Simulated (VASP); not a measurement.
A VASP calculation is set up with these files.

INCAR:
```
SYSTEM = HfS2
PREC = Accurate
ENCUT = 400
EDIFF = 1E-6
NELM = 100
ALGO = Normal
LREAL = .FALSE.
LASPH = .TRUE.
ISMEAR = 0
SIGMA = 0.05
GGA = PE
LMAXMIX = 6
LWAVE = .FALSE.
LCHARG = .FALSE.
ISIF = 2
IBRION = 2
NSW = 0
EDIFFG = -0.01
```

POSCAR:
```
HfS2
1
    1.8513000000    -3.2065450000     0.0000000000
    1.8513000000     3.2065450000     0.0000000000
    0.0000000000     0.0000000000     5.9670000000
Hf S
1 2
Direct
  0.0246131045   0.0402062117   0.0000000000
  0.3333330000   0.6666670000   0.2500000000
  0.6666670000   0.3333330000   0.7500000000
```

### KPOINTS
```
Automatic mesh
0
Gamma
5 5 3
0 0 0
```

POTCAR, in this order: Hf_pv S (PBE.64 set). Program: vasp_std.

Output

**standard output**
```
 POSCAR found type information on POSCAR HfS
 POSCAR found :  2 types and       3 ions
 Reading from existing POTCAR
 Reading from existing POTCAR
 LDA part: xc-table for (Slater+PW92), standard interpolation
 POSCAR, INCAR and KPOINTS ok, starting setup
 WAVECAR not read
 entering main loop
       N       E                     dE             d eps       ncg     rms          rms(c)
DAV:   1     0.781719525002E+02    0.78172E+02   -0.95162E+03  1156   0.105E+03
DAV:   2    -0.201949051093E+02   -0.98367E+02   -0.96122E+02  1441   0.227E+02
DAV:   3    -0.247367159318E+02   -0.45418E+01   -0.45338E+01  1581   0.463E+01
DAV:   4    -0.247902193216E+02   -0.53503E-01   -0.53477E-01  1533   0.586E+00
DAV:   5    -0.247915106708E+02   -0.12913E-02   -0.12912E-02  1602   0.808E-01    0.435E+01
DAV:   6    -0.228825382973E+02    0.19090E+01   -0.69101E+00  1392   0.125E+01    0.342E+01
DAV:   7    -0.228033718511E+02    0.79166E-01   -0.13180E+00  1532   0.743E+00    0.620E+00
DAV:   8    -0.227868120603E+02    0.16560E-01   -0.12449E-01  1462   0.230E+00    0.141E+00
DAV:   9    -0.227822190730E+02    0.45930E-02   -0.23417E-02  1567   0.973E-01    0.508E-01
DAV:  10    -0.227823514863E+02   -0.13241E-03   -0.31374E-03  1595   0.335E-01    0.231E-01
DAV:  11    -0.227824040765E+02   -0.52590E-04   -0.19088E-04  1657   0.966E-02    0.257E-01
DAV:  12    -0.227823954413E+02    0.86351E-05   -0.52392E-05  1579   0.392E-02    0.163E-02
DAV:  13    -0.227823981089E+02   -0.26675E-05   -0.76801E-06  1505   0.170E-02    0.121E-02
DAV:  14    -0.227823980503E+02    0.58571E-07   -0.60581E-07  1207   0.549E-03
   1 F= -.22782398E+02 E0= -.22782398E+02  d E =-.974172E-16
```

OUTCAR:
```
------------------------ aborting loop because EDIFF is reached ----------------------------------------
  FORCE on cell =-STRESS in cart. coord.  units (eV):
  Direction    XX          YY          ZZ          XY          YZ          ZX
  --------------------------------------------------------------------------------------
  Total       -1.9953787     -2.1226081     -1.6881184      0.0651543      0.1330559      0.1347413
  in kB      -45.1269259    -48.0043083    -38.1780122      1.4735112      3.0091554      3.0472720
  external PRESSURE =     -43.7697488 kB  Pullay stress =       0.0000000 kB
  volume of cell :       70.84
      direct lattice vectors                 reciprocal lattice vectors
     1.851300000 -3.206545000  0.000000000     0.270080484 -0.155931072  0.000000000
     1.851300000  3.206545000  0.000000000     0.270080484  0.155931072  0.000000000
     0.000000000  0.000000000  5.967000000     0.000000000  0.000000000  0.167588403
  FREE ENERGIE OF THE ION-ELECTRON SYSTEM (eV)
  ---------------------------------------------------
  free  energy   TOTEN  =       -22.7823980503 eV

  energy  without entropy=      -22.7823980503  energy(sigma->0) =      -22.78239805
```
(Selected blocks of OUTCAR.)

Question: Read input and log: which fault does this run have?
A. ENCUT is too low for a cell relaxation, so Pulay stress biases the volume
B. simple mixing (IMIX = 1) with AMIX above 1 overshoots
C. EDIFFG is positive, so the stop tests the energy change and not the forces
D. NSW = 0, so the ions never move

Answer: D, NSW = 0, so the ions never move. The run ends without an error. Against the sound run, the energy per atom (σ→0) increases by 0.029 eV/atom; the pressure falls by 3.48 GPa.

To mend it, set NSW = 40.

The mended run (PBE GGA, plane waves, VASP's PBE PAW potentials (set 64)) converges, and its OSZICAR ends with
```
   9 F= -.22868347E+02 E0= -.22868347E+02  d E =-.151014E-03
```

The compound is HfS2 in the 1T layered structure. The cell was not relaxed at this level, atoms are displaced from their ideal sites.
